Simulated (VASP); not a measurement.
# A VASP study of Fe2B (SCAN): structure first, properties next, part 5 of 10

What structure does Fe2B take at this level, and what are its properties? The start is a cell from a database of measured crystal structures.

VASP 6.6.1, plane waves and PAW; the level of theory is named at each step.

Still holding for the runs below: The magnetic order is the lowest of the few collinear ones that converged above; longer or canted patterns were not tried.

So far, largest spin moment in the PAW sphere (μB): step 2 (magnetic order: ferromagnetic) 2.48; step 4 (magnetic order: antiferromagnetic, q = (0, 0, 1/2)) 2.48; step 5 (magnetic order: antiferromagnetic, q = (1/2, 1/2, 1/2)) 2.41; step 6 (magnetic order: antiferromagnetic, q = (1/2, 0, 0)) 2.35; step 8 (full relaxation (SCAN)) 2.45.

## 9. Second relaxation

Level of this step: SCAN, spin-polarised from a ferromagnetic start; plane waves and PAW (Fe, B) (VASP).

A relaxation keeps the plane waves of the cell it began with, so it is repeated from the new cell, on a basis made for it.

Input file INCAR:

```
SYSTEM = Fe2B
PREC = Accurate
ENCUT = 420
EDIFF = 1E-06
NELM = 100
ISMEAR = 1
SIGMA = 0.2
LREAL = .FALSE.
ALGO = Normal
METAGGA = SCAN
LASPH = .TRUE.
NBANDS = 34
ISPIN = 2
MAGMOM = 2.48 2.48 2.48 2.48 -0.23 -0.23
LMAXMIX = 4
LORBIT = 11
LWAVE = .FALSE.
LCHARG = .FALSE.
KPAR = 8
IBRION = 2
NSW = 60
ISIF = 3
EDIFFG = -0.01
```

Input file POSCAR:

```
Fe2B
1.0
   -2.5322920880      2.5322920880      2.1247853805
    2.5322920880     -2.5322920880      2.1247853805
    2.5322920880      2.5322920880     -2.1247853805
Fe B
4 2
Direct
    0.6677971263      0.1677971263      0.8355942526
    0.1677971263      0.3322028737      0.5000000000
    0.3322028737      0.8322028737      0.1644057474
    0.8322028737      0.6677971263      0.5000000000
    0.2500000000      0.2500000000      0.0000000000
    0.7500000000      0.7500000000      0.0000000000
```

Input file KPOINTS:

```
Automatic mesh
0
Gamma
7 7 7
0 0 0
```

The projector-augmented-wave data sets are Fe and B (PBE family, release 64).

Command:

```bash
$ mpirun -np 8 vasp_std
```

Log:

```text
[... set-up lines as in an earlier step ...]
 entering main loop
       N       E                     dE             d eps       ncg     rms          rms(c)
DAV:   1     0.217542409300E+03    0.21754E+03   -0.13869E+04  5448   0.122E+03
DAV:   2    -0.828505659132E+02   -0.30039E+03   -0.27682E+03  5448   0.302E+02
DAV:   3    -0.102792556794E+03   -0.19942E+02   -0.18555E+02  6106   0.994E+01
DAV:   4    -0.103259781751E+03   -0.46722E+00   -0.46306E+00  6750   0.155E+01
DAV:   5    -0.103265854598E+03   -0.60728E-02   -0.60664E-02  6422   0.153E+00    0.372E+01
DAV:   6    -0.935933047777E+02    0.96725E+01   -0.72470E+01  6846   0.131E+02    0.249E+01
DAV:   7    -0.886792874899E+02    0.49140E+01   -0.15849E+01  6380   0.605E+01    0.119E+01
DAV:   8    -0.890229283838E+02   -0.34364E+00   -0.10749E+00  5658   0.699E+00    0.457E+00
DAV:   9    -0.890301260971E+02   -0.71977E-02   -0.20599E-01  6544   0.405E+00    0.191E+00
DAV:  10    -0.890492402353E+02   -0.19114E-01   -0.93907E-02  6640   0.220E+00    0.716E-01
DAV:  11    -0.890565410431E+02   -0.73008E-02   -0.17612E-02  6014   0.934E-01    0.233E-01
DAV:  12    -0.890585355970E+02   -0.19946E-02   -0.35877E-03  6404   0.390E-01    0.104E-01
DAV:  13    -0.890581329566E+02    0.40264E-03   -0.96405E-04  6162   0.234E-01    0.678E-02
DAV:  14    -0.890581177089E+02    0.15248E-04   -0.32997E-04  6296   0.132E-01    0.233E-02
DAV:  15    -0.890580575520E+02    0.60157E-04   -0.47196E-05  5918   0.509E-02    0.115E-02
DAV:  16    -0.890580525890E+02    0.49629E-05   -0.37611E-06  5630   0.167E-02    0.576E-03
DAV:  17    -0.890580639935E+02   -0.11404E-04   -0.31100E-06  4680   0.133E-02    0.363E-03
DAV:  18    -0.890580536475E+02    0.10346E-04   -0.88391E-07  3362   0.745E-03    0.179E-03
DAV:  19    -0.890580564137E+02   -0.27662E-05   -0.13358E-07  2912   0.302E-03    0.125E-03
DAV:  20    -0.890580589632E+02   -0.25495E-05   -0.32746E-08  2874   0.180E-03    0.710E-04
DAV:  21    -0.890580593227E+02   -0.35945E-06   -0.17062E-08  2848   0.993E-04
   1 F= -.89058059E+02 E0= -.89058212E+02  d E =-.890581E+02  mag=     9.2869
 curvature:   0.00 expect dE= 0.000E+00 dE for cont linesearch  0.000E+00
 trial: gam= 0.00000 g(F)=  0.441E-05 g(S)=  0.661E-04 ort = 0.000E+00 (trialstep = 0.100E+01)
 search vector abs. value=  0.705E-04
 bond charge predicted
       N       E                     dE             d eps       ncg     rms          rms(c)
DAV:   1    -0.890584162081E+02   -0.35724E-03   -0.75524E-03  5774   0.104E+00    0.190E-01
DAV:   2    -0.890590551999E+02   -0.63899E-03   -0.15514E-03  6386   0.632E-01    0.179E-01
DAV:   3    -0.890587024772E+02    0.35272E-03   -0.19539E-04  6752   0.204E-01    0.492E-02
DAV:   4    -0.890586344341E+02    0.68043E-04   -0.25302E-05  6830   0.428E-02    0.206E-02
DAV:   5    -0.890585877738E+02    0.46660E-04   -0.65128E-06  6760   0.262E-02    0.809E-03
DAV:   6    -0.890585726225E+02    0.15151E-04   -0.11005E-06  3520   0.982E-03    0.386E-03
DAV:   7    -0.890585615986E+02    0.11024E-04   -0.36464E-07  2860   0.518E-03    0.189E-03
DAV:   8    -0.890585605428E+02    0.10558E-05   -0.84207E-08  2820   0.241E-03    0.107E-03
DAV:   9    -0.890585616017E+02   -0.10589E-05   -0.19970E-08  2782   0.125E-03    0.380E-04
DAV:  10    -0.890585631433E+02   -0.15416E-05   -0.49644E-09  2766   0.625E-04    0.112E-04
DAV:  11    -0.890585631166E+02    0.26748E-07   -0.10975E-09  2764   0.268E-04
   2 F= -.89058563E+02 E0= -.89058663E+02  d E =-.503794E-03  mag=     9.2812
[...]
3 F= -.89058554E+02 E0= -.89058655E+02  d E =-.494370E-03  mag=     9.2813
 curvature:  -0.02 expect dE=-0.149E-05 dE for cont linesearch -0.930E-06
 ZBRENT: interpolating
 opt :   0.5566  next Energy=   -89.058565 (dE=-0.506E-03)
 bond charge predicted
       N       E                     dE             d eps       ncg     rms          rms(c)
DAV:   1    -0.890586299337E+02   -0.77025E-04   -0.13654E-03  5772   0.444E-01    0.807E-02
DAV:   2    -0.890581967539E+02    0.43318E-03   -0.28105E-04  6382   0.269E-01    0.762E-02
DAV:   3    -0.890583041946E+02   -0.10744E-03   -0.35376E-05  6766   0.867E-02    0.210E-02
DAV:   4    -0.890583273627E+02   -0.23168E-04   -0.45595E-06  6212   0.183E-02    0.886E-03
DAV:   5    -0.890583450782E+02   -0.17716E-04   -0.93441E-07  3378   0.115E-02    0.327E-03
DAV:   6    -0.890583564578E+02   -0.11380E-04   -0.50999E-07  2808   0.594E-03    0.210E-03
DAV:   7    -0.890583542708E+02    0.21870E-05   -0.75354E-08  2772   0.261E-03    0.735E-04
DAV:   8    -0.890583571046E+02   -0.28338E-05   -0.28904E-08  2752   0.151E-03    0.498E-04
DAV:   9    -0.890583563214E+02    0.78328E-06   -0.64887E-09  2744   0.646E-04
   4 F= -.89058356E+02 E0= -.89058480E+02  d E =-.296999E-03  mag=     9.2838
 curvature:  -0.28 expect dE=-0.219E-05 dE for cont linesearch -0.148E-08
 trial: gam= 0.10275 g(F)=  0.175E-05 g(S)=  0.610E-05 ort = 0.613E-06 (trialstep = 0.911E+00)
 search vector abs. value=  0.872E-05
 reached required accuracy - stopping structural energy minimisation
```

Elapsed: 4.8 min, on 8 MPI ranks of AMD EPYC 7R43, shared host; peak memory 1.6 GiB; 34 min of CPU time.

Parts of OUTCAR (step 9):

```text
   ENCUT  =  420.0 eV  30.87 Ry    5.56 a.u.   6.96  6.96  6.96*2*pi/ulx,y,z

   NELECT =      38.0000    total number of electrons

 E-fermi :   7.2349

 spin component 1
 k-point     1 :       0.0000    0.0000    0.0000
  band No.  band energies     occupation
    ...
     18       4.6696      1.00000
     19       5.3497      1.00000
     20       5.3498      1.00000
     21       5.6771      1.00000
     22       6.8357      1.00810
     23       8.3327     -0.00000
     24       8.3328     -0.00000
     25      10.0310     -0.00000
     26      10.0312     -0.00000
     27      11.1839     -0.00000
    ...

 k-point     2 :       0.1429    0.0000    0.0000
  band No.  band energies     occupation
    ...
     18       4.8709      1.00000
     19       5.3336      1.00000
     20       5.3589      1.00000
     21       5.5803      1.00000
     22       6.6820      1.00033
     23       7.7785     -0.00041
     24       7.9245     -0.00001
     25       9.4085     -0.00000
     26      10.0150     -0.00000
     27      11.5785      0.00000
    ...

  Total       -0.0020089     -0.0020089      0.0274033      0.0000000     -0.0000000      0.0000000
  in kB       -0.0590947     -0.0590947      0.8061059      0.0000000     -0.0000000      0.0000000
  external PRESSURE =       0.2293055 kB  Pullay stress =       0.0000000 kB

 POSITION                                       TOTAL-FORCE (eV/Angst)
 -----------------------------------------------------------------------------------
      0.84949      3.38108      0.00000        -0.002130     -0.002130     -0.000000
      1.68209      0.84949      0.00000         0.002130     -0.002130      0.000000
      1.68209     -0.84949      2.12460         0.002130      0.002130     -0.000000
      0.84949      1.68209      2.12460        -0.002130      0.002130      0.000000
      0.00000      0.00000      1.06230         0.000000      0.000000      0.000000
      0.00000      0.00000      3.18691        -0.000000      0.000000      0.000000
 -----------------------------------------------------------------------------------
    total drift:                                0.000000      0.000000     -0.000000

  FREE ENERGIE OF THE ION-ELECTRON SYSTEM (eV)
  ---------------------------------------------------
  free  energy   TOTEN  =       -89.0583563214 eV

  energy  without entropy=      -89.0587263190  energy(sigma->0) =      -89.05847965

 magnetization (x)
# of ion       s       p       d       tot
------------------------------------------
    1        0.007  -0.031   2.474   2.450
    2        0.007  -0.031   2.474   2.450
    3        0.007  -0.031   2.474   2.450
    4        0.007  -0.031   2.474   2.450
    5       -0.059  -0.169   0.000  -0.228
    6       -0.059  -0.169   0.000  -0.228
--------------------------------------------------
tot         -0.091  -0.461   9.896   9.344

[... 5 parts as in an earlier step ...]

[... 17 further parts left out ...]
```

CONTCAR:

```
Fe2B
   1.00000000000000
    -2.5315819090322798    2.5315819090322798    2.1246045235306283
     2.5315819090322798   -2.5315819090322798    2.1246045235306283
     2.5315819090322798    2.5315819090322798   -2.1246045235306283
  Fe              B
     4     2
Direct
     0.6677792043779283    0.1677792043779283    0.8355584087558565
     0.1677792043779283    0.3322207956220717    0.5000000000000000
     0.3322207956220717    0.8322207956220717    0.1644415912441435
     0.8322207956220717    0.6677792043779283    0.5000000000000000
     0.2500000000000000    0.2500000000000000    0.0000000000000000
     0.7500000000000000    0.7500000000000000    0.0000000000000000
```

Little changed from the start: no atom moved by 0.005 Å and no cell edge by 0.1 %.

This step gave:

- free energy (TOTEN): -89.0584 eV
- energy at zero smearing: -89.0585 eV
- Fermi energy: 7.235 eV
- pressure: 0.02293 GPa
- moment of the cell, from the last line of the log: 9.284 μB
- SCF cycles over all ionic steps: 45

It ends with a largest force of 0.003 eV/Å and a pressure of 0.02 GPa. The volume moved by only 0.06 %, so the volume is settled.

## 10. Density, ELF and potential (SCAN)

A single point on the relaxed cell gives a clean self-consistent state, with density, ELF and potential written out.

Edit INCAR of step 9 so:

```diff
@@ -17,7 +17,5 @@
 LWAVE = .FALSE.
-LCHARG = .FALSE.
-KPAR = 8
-IBRION = 2
-NSW = 60
-ISIF = 3
-EDIFFG = -0.01
+LCHARG = .TRUE.
+ISIF = 2
+LELF = .TRUE.
+LVHAR = .TRUE.
```

Input file POSCAR:

```
Fe2B
1.0
   -2.5315819090      2.5315819090      2.1246045235
    2.5315819090     -2.5315819090      2.1246045235
    2.5315819090      2.5315819090     -2.1246045235
Fe B
4 2
Direct
    0.6677792044      0.1677792044      0.8355584088
    0.1677792044      0.3322207956      0.5000000000
    0.3322207956      0.8322207956      0.1644415912
    0.8322207956      0.6677792044      0.5000000000
    0.2500000000      0.2500000000      0.0000000000
    0.7500000000      0.7500000000      0.0000000000
```

KPOINTS is that of step 9.

Command:

```bash
$ mpirun -np 8 vasp_std
```

Log:

```text
[banner, memory and clock lines left out]
running    8 mpi-ranks, on    1 nodes
 distrk:  each k-point on    8 cores,    1 groups
 distr:  one band on    1 cores,    8 groups

 POSCAR found type information on POSCAR FeB
 POSCAR found :  2 types and       6 ions
 [... a notice as in an earlier step ...]

 [... a notice as in an earlier step ...]

 LDA part: xc-table for (None), standard interpolation
|                                                                             |
|           W    W    AA    RRRRR   N    N  II  N    N   GGGG   !!!           |
|           W    W   A  A   R    R  NN   N  II  NN   N  G    G  !!!           |
|           W    W  A    A  R    R  N N  N  II  N N  N  G       !!!           |
|           W WW W  AAAAAA  RRRRR   N  N N  II  N  N N  G  GGG   !            |
|           WW  WW  A    A  R   R   N   NN  II  N   NN  G    G                |
|           W    W  A    A  R    R  N    N  II  N    N   GGGG   !!!           |
|                                                                             |
|     The number of bands has been changed from the values supplied in        |
|     The orbitals not found in the WAVECAR file will be initialized with     |
|     random numbers, which is usually adequate. For correlated               |
|     calculations, however, you should redo the groundstate calculation.     |
|     I found NBANDS = 34. Now, NBANDS = 40.                                  |
|                                                                             |

 POSCAR, INCAR and KPOINTS ok, starting setup
 FFT: planning ... GRIDC
 FFT: planning ... GRID_SOFT
 FFT: planning ... GRID
 WAVECAR not read
 entering main loop
       N       E                     dE             d eps       ncg     rms          rms(c)
DAV:   1     0.215340135428E+03    0.21534E+03   -0.13277E+04  6440   0.104E+03
DAV:   2    -0.801976280529E+02   -0.29554E+03   -0.26706E+03  6440   0.265E+02
DAV:   3    -0.102828773530E+03   -0.22631E+02   -0.20703E+02  7424   0.898E+01
DAV:   4    -0.103260259881E+03   -0.43149E+00   -0.42989E+00  7112   0.139E+01
DAV:   5    -0.103264064151E+03   -0.38043E-02   -0.38040E-02  7360   0.109E+00    0.372E+01
DAV:   6    -0.937316455553E+02    0.95324E+01   -0.51419E+01  8000   0.111E+02    0.250E+01
DAV:   7    -0.886928359549E+02    0.50388E+01   -0.12391E+01  7688   0.514E+01    0.119E+01
DAV:   8    -0.890228368381E+02   -0.33000E+00   -0.85489E-01  6576   0.564E+00    0.443E+00
DAV:   9    -0.890321228788E+02   -0.92860E-02   -0.16391E-01  7456   0.321E+00    0.190E+00
DAV:  10    -0.890497860285E+02   -0.17663E-01   -0.76437E-02  7648   0.187E+00    0.717E-01
DAV:  11    -0.890567597749E+02   -0.69737E-02   -0.14391E-02  6872   0.783E-01    0.231E-01
DAV:  12    -0.890586826586E+02   -0.19229E-02   -0.30027E-03  7456   0.324E-01    0.104E-01
DAV:  13    -0.890583920978E+02    0.29056E-03   -0.86633E-04  7304   0.214E-01    0.700E-02
DAV:  14    -0.890583266769E+02    0.65421E-04   -0.23666E-04  7192   0.109E-01    0.278E-02
DAV:  15    -0.890582947989E+02    0.31878E-04   -0.35929E-05  7112   0.385E-02    0.111E-02
DAV:  16    -0.890582706970E+02    0.24102E-04   -0.29828E-06  6520   0.123E-02    0.598E-03
DAV:  17    -0.890582750386E+02   -0.43416E-05   -0.30560E-06  5928   0.116E-02    0.330E-03
DAV:  18    -0.890582658748E+02    0.91638E-05   -0.69429E-07  3928   0.662E-03    0.177E-03
DAV:  19    -0.890582704094E+02   -0.45346E-05   -0.12699E-07  3392   0.272E-03    0.123E-03
DAV:  20    -0.890582723253E+02   -0.19159E-05   -0.36491E-08  3328   0.138E-03    0.729E-04
DAV:  21    -0.890582727724E+02   -0.44716E-06   -0.12166E-08  3304   0.739E-04
   1 F= -.89058273E+02 E0= -.89058396E+02  d E =0.369828E-03  mag=     9.2838
```

Wall time 2.5 min (8 MPI ranks); peak memory 0.74 GiB; 17 min of CPU time.

OUTCAR, selected parts (step 10):

```text
   k-points           NKPTS =     40   k-points in BZ     NKDIM =     40   number of bands    NBANDS=     40

   NELECT =      38.0000    total number of electrons

 E-fermi :   7.2349

 k-point     2 :       0.1429    0.0000   -0.0000
  band No.  band energies     occupation
    ...
     18       4.8710      1.00000
     19       5.3336      1.00000
     20       5.3589      1.00000
     21       5.5803      1.00000
     22       6.6820      1.00033
     23       7.7785     -0.00041
     24       7.9245     -0.00001
     25       9.4085     -0.00000
     26      10.0150     -0.00000
     27      11.5784      0.00000
    ...

 k-point     3 :       0.2857    0.0000    0.0000
  band No.  band energies     occupation
    ...
     19       5.2816      1.00000
     20       5.3893      1.00000
     21       5.4360      1.00000
     22       6.0478      1.00000
     23       6.9347      1.02759
     24       7.8432     -0.00007
     25       8.0592     -0.00000
     26       9.7310     -0.00000
     27      12.1306      0.00000
     28      12.4626      0.00000
    ...

  Total       -0.0022421     -0.0022421      0.0270840      0.0000000     -0.0000000      0.0000000
  in kB       -0.0659535     -0.0659535      0.7967121      0.0000000     -0.0000000      0.0000000
  external PRESSURE =       0.2216017 kB  Pullay stress =       0.0000000 kB

 POSITION                                       TOTAL-FORCE (eV/Angst)
 -----------------------------------------------------------------------------------
      0.84949      3.38108      0.00000        -0.002103     -0.002103      0.000000
      1.68209      0.84949      0.00000         0.002103     -0.002103      0.000000
      1.68209     -0.84949      2.12460         0.002103      0.002103     -0.000000
      0.84949      1.68209      2.12460        -0.002103      0.002103     -0.000000
      0.00000      0.00000      1.06230        -0.000000     -0.000000     -0.000000
      0.00000      0.00000      3.18691        -0.000000      0.000000     -0.000000
 -----------------------------------------------------------------------------------
    total drift:                                0.000000      0.000000     -0.000000

  FREE ENERGIE OF THE ION-ELECTRON SYSTEM (eV)
  ---------------------------------------------------
  free  energy   TOTEN  =       -89.0582727724 eV

  energy  without entropy=      -89.0586426004  energy(sigma->0) =      -89.05839605

[... 8 parts as in an earlier step ...]

[... 14 further parts left out ...]
```

With spin, VASP writes an ELF for each channel.

Numbers from this step:

```yaml
scf_cycles: 21
bands: 40
free_energy_toten: -89.0583 eV
energy_at_zero_smearing: -89.0584 eV
pressure: 0.02216 GPa
```

Valence electrons inside each PAW sphere by angular momentum. Sphere charges, by row:

```csv
atom,s (e),p (e),d (e),tot (e)
Fe1,0.48,0.7,6.298,7.478
Fe2,0.48,0.7,6.298,7.478
Fe3,0.48,0.7,6.298,7.478
Fe4,0.48,0.7,6.298,7.478
B5,0.688,1.141,0,1.828
B6,0.688,1.141,0,1.828
```

Spin density in the ab plane of the conventional cell at fractional z = 0.000, with atoms of Fe within 0.2 Å of it.

Ten even steps from '0' (0.0 e/Å³) to '9' (3.6 e/Å³), each cell a mean:
```
00000000121000
00000000485100
00110001596100
03641000132000
15961000000000
03530000000000
00100000000000
00000000000220
00000000003772
00001100003872
00026510001330
00039820000000
00015410000000
00001000000000
```
Columns run along a (5.1 Å), rows up along b (5.1 Å), edges of the conventional cell, whose origin can differ from the input's. Atoms in or near the plane, at fractional coordinates: Fe at (0.17, 0.67), Fe at (0.33, 0.17), Fe at (0.83, 0.33), Fe at (0.67, 0.83).

ELF of up spins in the ab plane of the conventional cell at fractional z = 0.000, with atoms of Fe within 0.2 Å of it. It is the smooth field of the valence electrons, not physical close to the nuclei.

Ten even steps from '_' (0.00) to '@' (0.65), each cell a mean:
```
@@##++----------::....--++%%
**==----------::______::==**
--::::::::----::______::--==
::______::----::..__..::----
::______::--++==----::------
--..____::==####**==--------
----::::--**@@@@##++--::----
--------==**%%@@##==::....--
----------==++**++--..____..
::----::::::--==--::______..
----::..____..::--::::__..::
++==--______..::----::::--==
##**--..____::----------++##
@@##==::::::------::::==**@@
```
Columns run along a (5.1 Å), rows up along b (5.1 Å), edges of the conventional cell, whose origin can differ from the input's. Atoms in or near the plane, at fractional coordinates: Fe at (0.17, 0.67), Fe at (0.33, 0.17), Fe at (0.83, 0.33), Fe at (0.67, 0.83).

Valence density in the ab plane of the conventional cell at fractional z = 0.000, with atoms of Fe within 0.2 Å of it. It is the smooth field of the valence electrons, not physical close to the nuclei.

Ten even steps from '_' (0.3 e/Å³) to '@' (7.5 e/Å³), each cell a mean:
```
________________..::..______
________________==%%++..____
____....________++@@**..____
__--**==..______::--::______
..++@@**..__________________
__--++--____________________
____..______________________
____________________..::::__
____________________--####::
________....________--%%##::
______::**++..______..----..
______--@@%%::______________
______::++==..______________
____________________________
```
Columns run along a (5.1 Å), rows up along b (5.1 Å), edges of the conventional cell, whose origin can differ from the input's. Atoms in or near the plane, at fractional coordinates: Fe at (0.17, 0.67), Fe at (0.33, 0.17), Fe at (0.83, 0.33), Fe at (0.67, 0.83).

In this run the pressure is 0.02 GPa, small enough to go on.

(Part 5 of 10 ends here.)

[Lines on the potential files, build, host, timing and source positions are cut from VASP's logs without a mark.]

[Logs are printed without paths, hosts, clocks, repeated set-up lines and the standing remarks that a program may print on its own settings, such as how far it seeks lower states.]

[Hosts, paths, dates, database ids (printed as entryN), source tags and the programs' standing remarks are cut or masked in the printed files.]

[A measured line is paired with the nearest computed mode of its activity, which favours agreement.]

[In band tables of VASP the shares of atoms and orbitals are scaled to a sum of 1 inside the atoms' spheres.]
